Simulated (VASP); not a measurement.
# Si (R-3m) in VASP: a series of runs

The runs below take Si through single point, with PBEsol.

Everything below comes from runs of VASP 6.6.1. Logs are shortened: lines on timing, memory, paths and dates and some standing lists are left out, and cuts for length are marked.

### Step 1. The cell of the first run

The structure is trigonal, space group R-3m (No. 166). The conventional cell has a = 3.823 Å, b = 3.823 Å, c = 9.600 Å, α = 90.00°, β = 90.00°, γ = 120.00°. Si (site symmetry 3m) has 4 Si at 2.35 to 2.38 Å within 3.1 Å.

### Step 2. Single point, PBEsol (strained cell)

File INCAR:

```
SYSTEM = Si
PREC = Accurate ; ENCUT = 500
EDIFF = 1E-6 ; ISMEAR = 0
SIGMA = 0.02 ; LREAL = .False.
LASPH = .True. ; NELM = 120
ALGO = Normal ; ISIF = 2
LWAVE = .False. ; LCHARG = .True.
GGA = PS ; LELF = .True.
LVHAR = .True. ; NBANDS = 11
GGA_COMPAT = .False.
```

File KPOINTS:

```
Automatic mesh
0
Gamma
  9 9 9
  0 0 0
```

File POSCAR:

```
Si
1.0
    0.0452805072      2.7485267854      2.7485267854
    2.7485267854      0.0452805072      2.7485267854
    2.7485267854      2.7485267854      0.0452805072
Si
2
Direct
    0.0010424913      0.0010424913      0.0010424913
    0.2489575087      0.2489575087      0.2489575087
```

Potentials or basis: VASP PAW PBE potentials, release 64 (Si).

Run with:

```console
$ cat potpaw_PBE.64/Si/POTCAR > POTCAR
$ mpirun -np 1 vasp_std > vasp.out
```

OUTCAR:

```text
SYSTEM = Si
   PREC = Accurate
   ENCUT = 500
   EDIFF = 1E-6
   ISMEAR = 0
   LREAL = .False.
   LASPH = .True.
   NELM = 120
   ISIF = 2
   GGA = PS

 ion  position               nearest neighbor table
   1  0.001  0.001  0.001-   2 2.35   2 2.35   2 2.35   2 2.38
   2  0.249  0.249  0.249-   1 2.35   1 2.35   1 2.35   1 2.38

  LATTYP: Found a trigonal (rhomboedric) cell.
 ALAT       =     3.8872675885
 COS(alpha) =     0.5164043865

  Lattice vectors:

 A1 = (   0.0452805072,   2.7485267854,   2.7485267854)
 A2 = (   2.7485267854,   0.0452805072,   2.7485267854)
 A3 = (   2.7485267854,   2.7485267854,   0.0452805072)

Analysis of symmetry for initial positions (statically):
=====================================================================
 Subroutine PRICEL returns:
 Original cell was already a primitive cell.

 Routine SETGRP: Setting up the symmetry group for a
 trigonal (rhombohedral) supercell.

 Subroutine GETGRP returns: Found 12 space group operations
 (whereof  6 operations were pure point group operations)
 out of a pool of 12 trial point group operations.

The static configuration has the point symmetry C_3v.
 The point group associated with its full space group is D_3d.

Analysis of symmetry for dynamics (positions and initial velocities):
=====================================================================
 Subroutine PRICEL returns:
 Original cell was already a primitive cell.

 Routine SETGRP: Setting up the symmetry group for a
 trigonal (rhombohedral) supercell.

 Subroutine GETGRP returns: Found 12 space group operations
 (whereof  6 operations were pure point group operations)
 out of a pool of 12 trial point group operations.

The dynamic configuration has the point symmetry C_3v.
 The point group associated with its full space group is D_3d.

 Subroutine INISYM returns: Found 12 space group operations
 (whereof  6 operations are pure point group operations),
 and found     1 'primitive' translations

----------------------------------------------------------------------------------------

                                     Primitive cell

  volume of cell :      40.5008

  direct lattice vectors                    reciprocal lattice vectors
     0.045280507  2.748526785  2.748526785    -0.186473934  0.183451666  0.183451666
     2.748526785  0.045280507  2.748526785     0.183451666 -0.186473934  0.183451666
     2.748526785  2.748526785  0.045280507     0.183451666  0.183451666 -0.186473934

  length of vectors
     3.887267588  3.887267588  3.887267588     0.319502043  0.319502043  0.319502043

  position of ions in fractional coordinates (direct lattice)
     0.001042491  0.001042491  0.001042491
     0.248957509  0.248957509  0.248957509

  ion indices of the primitive-cell ions
   primitive index   ion index
                 1           1
                 2           2

----------------------------------------------------------------------------------------

 KPOINTS: Automatic mesh

Automatic generation of k-mesh.
 Grid dimensions read from file:
 generate k-points for:    9    9    9

 Generating k-lattice:

  Cartesian coordinates                     Fractional coordinates (reciprocal lattice)
    -0.020719326  0.020383518  0.020383518     0.111111111  0.000000000 -0.000000000
     0.020383518 -0.020719326  0.020383518     0.000000000  0.111111111 -0.000000000
     0.020383518  0.020383518 -0.020719326     0.000000000  0.000000000  0.111111111

  Length of vectors
     0.035500227  0.035500227  0.035500227

  Shift w.r.t. Gamma in fractional coordinates (k-lattice)
     0.000000000  0.000000000  0.000000000

 Subroutine IBZKPT returns following result:
 ===========================================

 Found     85 irreducible k-points:

 Following reciprocal coordinates:
            Coordinates               Weight
  0.000000  0.000000  0.000000      1.000000
  0.111111  0.000000 -0.000000      6.000000
  0.222222 -0.000000  0.000000      6.000000
  0.333333  0.000000  0.000000      6.000000
  0.444444 -0.000000  0.000000      6.000000
  0.111111  0.111111 -0.000000      6.000000
[... 16 lines left out ...]
 -0.333333  0.333333  0.000000      6.000000
  0.444444  0.444444 -0.000000      6.000000
 [... further k-points ...]
   k-points           NKPTS =     85   k-points in BZ     NKDIM =     85   number of bands    NBANDS=     11
   number of dos      NEDOS =    301   number of ions     NIONS =      2
   total plane-waves  NPLWV =  21952
   dimension x,y,z NGX =    28 NGY =   28 NGZ =   28
   dimension x,y,z NGXF=    56 NGYF=   56 NGZF=   56
   ions per type =               2
   NGX,Y,Z   is equivalent  to a cutoff of  11.97, 11.97, 11.97 a.u.
   NGXF,Y,Z  is equivalent  to a cutoff of  23.95, 23.95, 23.95 a.u.
 SYSTEM =  Si
   PREC   = accura    normal or accurate (medium, high low for compatibility)
   ISTART =      0    job   : 0-new  1-cont  2-samecut
   ICHARG =      2    charge: 1-file 2-atom 10-const
   ISPIN  =      1    spin polarized calculation?
   LNONCOLLINEAR =      F non collinear calculations
   LSORBIT =      F    spin-orbit coupling
   LASPH  =      T    aspherical Exc in radial PAW
   ENCUT  =  500.0 eV  36.75 Ry    6.06 a.u.   7.09  7.09  7.09*2*pi/ulx,y,z
   NELM   =    120;   NELMIN=  2; NELMDL= -5     # of ELM steps
   EDIFF  = 0.1E-05   stopping-criterion for ELM
   LREAL  =      F    real-space projection
   EDIFFG = 0.1E-04   stopping-criterion for IOM
   NSW    =      0    number of steps for IOM
   IBRION =     -1    ionic relax: 0-MD 1-quasi-New 2-CG
   NFREE  =      0    steps in history (QN), initial steepest desc. (CG)
   ISIF   =      2    stress and relaxation
   ISYM   =      2    0-nonsym 1-usesym 2-fastsym
   POTIM  = 0.5000    time-step for ionic-motion
   TEBEG  =    0.0;   TEEND  =   0.0 temperature during run
   PSTRESS=    0.0 pullay stress
   NELECT =       8.0000    total number of electrons
   NUPDOWN=      -1.0000    fix difference up-down
   EMIN   =  10.00;   EMAX   =-10.00  energy-range for DOS
   EFERMI =   0.00;   METHOD = LEGACY
   ISMEAR =     0;   SIGMA  =   0.02  broadening in eV -4-tet -1-fermi 0-gaus
   EFERMI_NEDOS =   21; number of points for ismear=-14 and -15
   IALGO  =     38    algorithm
   IMIX   =      4    mixing-type and parameters
     AMIX     =   0.40;   BMIX     =  1.00
     AMIX_MAG =   1.60;   BMIX_MAG =  1.00
  volume/ion in A,a.u.               =      20.25       136.66
  Fermi-wavevector in a.u.,A,eV,Ry     =   0.953418  1.801699 12.367786  0.909007
  Thomas-Fermi vector in A             =   2.082072
   LORBIT       =      0    0 simple, 1 ext, 2 COOP (PROOUT), +10 PAW based schemes
   GGA     = PS    functional components
   LHFCALC =     F    Hartree Fock is set to
   AEXX    =    0.0000 exact exchange contribution
   IVDW    =     0    specifies the selected vdW correction
   LEPSILON=     F    determine dielectric tensor
   LRPA    =     F    only Hartree local field effects (RPA)
 non-spin polarized calculation
 Gauss-broadening in eV      SIGMA  =   0.02
  energy-cutoff  :      500.00
  volume of cell :       40.50
 maximum number of plane-waves:      1041
   NGX = 15   NGY = 15   NGZ = 15

 number of electron       8.0000000 magnetization

 Free energy of the ion-electron system (eV)
  ---------------------------------------------------
  ext. energy  EPLUGINS =         0.00000000
  ---------------------------------------------------
  free energy    TOTEN  =       -11.48308520 eV

  energy without entropy =      -11.48308520  energy(sigma->0) =      -11.48308520

 E-fermi :   5.8553     XC(G=0):  -9.5102

 val. band max:        5.7549899990   @ k =   0.0000   0.0000   0.0000
 cond. band min:       6.1306168515   @ k =   0.4444   0.4444  -0.0000
 fundamental gap:      0.3756268525
 Fermi energy:         5.8553015499

 k-point     1 :       0.0000    0.0000    0.0000
  band No.  band energies     occupation
      1      -6.2362      2.00000
      2       5.5213      2.00000
      3       5.7550      2.00000
      4       5.7550      2.00000
      5       7.9180      0.00000
      6       8.2845      0.00000
      7       8.2845      0.00000
      8       8.9588      0.00000
      9      13.3482      0.00000
     10      13.3625      0.00000
     11      13.3625      0.00000

 k-point     2 :       0.1111    0.0000   -0.0000
  band No.  band energies     occupation
      1      -6.0735      2.00000
      2       4.3853      2.00000
      3       5.3130      2.00000
      4       5.5026      2.00000
      5       8.0167      0.00000
      6       8.4425      0.00000
      7       8.6403      0.00000
      8      10.0992      0.00000
      9      12.8859      0.00000
     10      12.9498      0.00000
     11      14.0336      0.00000

 k-point     3 :       0.2222   -0.0000    0.0000
  band No.  band energies     occupation
      1      -5.5951      2.00000
      2       2.3072      2.00000
      3       4.8967      2.00000
      4       5.0560      2.00000
      5       7.6274      0.00000
      6       8.9430      0.00000
      7       9.1492      0.00000
      8      11.9711      0.00000
      9      12.6194      0.00000
     10      12.7734      0.00000
     11      14.5072      0.00000

 k-point     4 :       0.3333    0.0000    0.0000
  band No.  band energies     occupation
      1      -4.8464      2.00000
      2       0.3854      2.00000
      3       4.5730      2.00000
      4       4.7011      2.00000
      5       7.2452      0.00000
      6       9.0229      0.00000
      7       9.1755      0.00000
      8      13.1678      0.00000
      9      13.5323      0.00000
     10      13.7499      0.00000
     11      14.6175      0.00000
[... 239 lines left out ...]
 k-point    22 :      -0.4444    0.3333    0.0000
  band No.  band energies     occupation
      1      -2.7873      2.00000
      2      -1.2601      2.00000
      3       1.6499      2.00000
      4       3.1198      2.00000
      5       6.6361      0.00000
      6       9.4114      0.00000
      7      12.6467      0.00000
      8      13.0340      0.00000
      9      14.7710      0.00000
     10      15.2485      0.00000
     11      18.8773      0.00000

 k-point    23 :      -0.3333    0.3333    0.0000
  band No.  band energies     occupation
      1      -2.9295      2.00000
      2      -1.0912      2.00000
      3       1.2660      2.00000
      4       3.4835      2.00000
      5       7.0445      0.00000
      6      11.5470      0.00000
      7      11.9719      0.00000
      8      12.5982      0.00000
      9      12.9415      0.00000
     10      13.2491      0.00000
     11      19.8541      0.00000

 k-point    24 :       0.4444    0.4444   -0.0000
  band No.  band energies     occupation
      1      -2.9366      2.00000
      2      -1.2302      2.00000
      3       2.7767      2.00000
      4       2.9883      2.00000
      5       6.1306      0.00000
      6       6.5915      0.00000
      7      14.8683      0.00000
      8      14.8990      0.00000
      9      17.1520      0.00000
     10      17.2731      0.00000
     11      17.3136      0.00000

 [... further k-points ...]
[... 5 lines left out ...]
  --------------------------------------------------------------------------------------
  -------------------------------------------------------------------------------------
  Total       -0.2001700     -0.2001700     -0.2001700     -0.3110701     -0.3110701     -0.3110701
  in kB       -7.9185492     -7.9185492     -7.9185492    -12.3056618    -12.3056618    -12.3056618
  external PRESSURE =      -7.9185492 kB  Pullay stress =       0.0000000 kB

 VOLUME and BASIS-vectors are now :
 -----------------------------------------------------------------------------
  energy-cutoff  :      500.00
  volume of cell :       40.50
      direct lattice vectors                 reciprocal lattice vectors
     0.045280507  2.748526785  2.748526785    -0.186473934  0.183451666  0.183451666
     2.748526785  0.045280507  2.748526785     0.183451666 -0.186473934  0.183451666
     2.748526785  2.748526785  0.045280507     0.183451666  0.183451666 -0.186473934

 POSITION                                       TOTAL-FORCE (eV/Angst)
 -----------------------------------------------------------------------------------
      0.00578      0.00578      0.00578         0.000168      0.000168      0.000168
      1.37981      1.37981      1.37981        -0.000168     -0.000168     -0.000168
 -----------------------------------------------------------------------------------
    total drift:                               -0.000000      0.000000      0.000000

  FREE ENERGIE OF THE ION-ELECTRON SYSTEM (eV)
  ---------------------------------------------------
  free  energy   TOTEN  =       -11.4830852008 eV

  energy  without entropy=      -11.4830852008  energy(sigma->0) =      -11.48308520
```

Run time: 25 s. Hardware: 1 thread of Intel Xeon 6975P-C, shared host; peak memory 0.16 GiB.

Results:

| Item | Value |
| --- | --- |
| Free energy | -11.4831 eV |
| Pressure | -0.8 GPa |
| Band gap on the k mesh | 0.38 eV, indirect (least direct gap 2.16 eV) |

Caveat: the cell differs from its parent crystal (strained cell); the PAW data sets were made with another functional, which shifts forces and pressure a little. A k mesh can miss the band edges.

### Step 3. Single point, PBEsol (strained cell)

File INCAR:

```
SYSTEM = Si
  PREC = Accurate
  ENCUT = 500
  EDIFF = 1E-6
  ISMEAR = 0
  SIGMA = 0.02
  LREAL = .False.
  LASPH = .True.
  NELM = 120
  ALGO = Normal
  ISIF = 2
  LWAVE = .False.
  LCHARG = .False.
  GGA = PS
  NBANDS = 11
  GGA_COMPAT = .False.
```

File KPOINTS:

```
regular mesh
0
Gamma
  9 9 9
  0 0 0
```

File POSCAR:

```
Si
1.0
    0.0414025346      2.7504657717      2.7504657717
    2.7504657717      0.0414025346      2.7504657717
    2.7504657717      2.7504657717      0.0414025346
Si
2
Direct
    0.0009409088      0.0009409088      0.0009409088
    0.2490590912      0.2490590912      0.2490590912
```

Potentials or basis: VASP PAW PBE potentials, release 64 (Si).

Run with:

```console
$ cat potpaw_PBE.64/Si/POTCAR > POTCAR
$ mpirun -np 1 vasp_std > vasp.out
```

It took 23 s on 1 thread of Intel Xeon 6975P-C, shared host; peak memory 0.16 GiB.

Results (log left out):

* Free energy: -11.4833 eV
* Pressure: -1.2 GPa
* Band gap on the k mesh: 0.40 eV, indirect (least direct gap 2.19 eV)

Stress tensor (GPa, compression positive):
```
-1.18 -1.12 -1.12
-1.12 -1.18 -1.12
-1.12 -1.12 -1.18
```

Levels at points of the mesh, in eV from the valence-band top:
| k point | band 2 | band 3 | band 4 | band 5 | band 6 | band 7 |
| --- | --- | --- | --- | --- | --- | --- |
| (0.00, 0.00, 0.00) | -0.21 | 0.00 | 0.00 | 2.19 | 2.53 | 2.53 |

Caveat: the cell differs from its parent crystal (strained cell); the PAW data sets were made with another functional, which shifts forces and pressure a little. A k mesh can miss the band edges.

### Step 4. Single point, PBEsol (strained cell)

File INCAR:

```
  PREC = Accurate
  ENCUT = 500
  EDIFF = 1E-6
  ISMEAR = 0
  SIGMA = 0.02
  LREAL = False
  LASPH = True
  NELM = 120
  ALGO = Normal
  ISIF = 2
  LWAVE = False
  LCHARG = True
  GGA = PS
  LELF = True
  LVHAR = True
  NBANDS = 11
  GGA_COMPAT = False
```

File KPOINTS:

```
regular mesh
0
Gamma
  9 9 9
```

File POSCAR:

```
Si
1.0
    0.0427521945      2.7497909417      2.7497909417
    2.7497909417      0.0427521945      2.7497909417
    2.7497909417      2.7497909417      0.0427521945
Si
2
Direct
    0.0009674412      0.0009674412      0.0009674412
    0.2490325588      0.2490325588      0.2490325588
```

Run with:

```console
$ cat potpaw_PBE.64/Si/POTCAR > POTCAR
$ mpirun -np 1 vasp_std > vasp.out
```

It took 22 s on 1 thread of Intel Xeon 6975P-C, shared host; peak memory 0.16 GiB.

The run converged. Its results:

* Free energy: -11.4833 eV
* Pressure: -1.0 GPa
* Band gap on the k mesh: 0.39 eV, indirect (least direct gap 2.18 eV)

Forces in eV/Å, atoms in the order of the input:
```
Si   0.002  0.002  0.002
Si  -0.002 -0.002 -0.002
```

Stress tensor (GPa, compression positive):
```
-1.04 -1.16 -1.16
-1.16 -1.04 -1.16
-1.16 -1.16 -1.04
```

Levels at points of the mesh, in eV from the valence-band top:
```tsv
k point	band 1	band 2	band 3	band 4	band 5	band 6	band 7	band 8	band 9
(0.00, 0.00, 0.00)	-11.97	-0.22	0.00	0.00	2.18	2.53	2.53	3.17	7.59
```

Caveat: the cell differs from its parent crystal (strained cell); the PAW data sets were made with another functional, which shifts forces and pressure a little.

### Step 5. Summary

```tsv
cell	gap on the mesh (eV)	pressure (GPa)
a = 3.887 Å, angles 58.9°, 2 atoms	0.38	-0.8
a = 3.890 Å, angles 59.0°, 2 atoms	0.40	-1.2
a = 3.889 Å, angles 59.0°, 2 atoms	0.39	-1.0
```

Alike in all rows: task single point; level PBEsol; potentials or basis VASP PAW PBE potentials, release 64 (Si); no spin polarisation; k mesh 9 × 9 × 9; cutoff (eV) 500; smearing gaussian 0.02 eV.

Caveats: the PAW data sets were made with another functional, which shifts forces and pressure a little.

Total energies depend on the potentials used, so only differences within one code and one set of settings carry meaning.
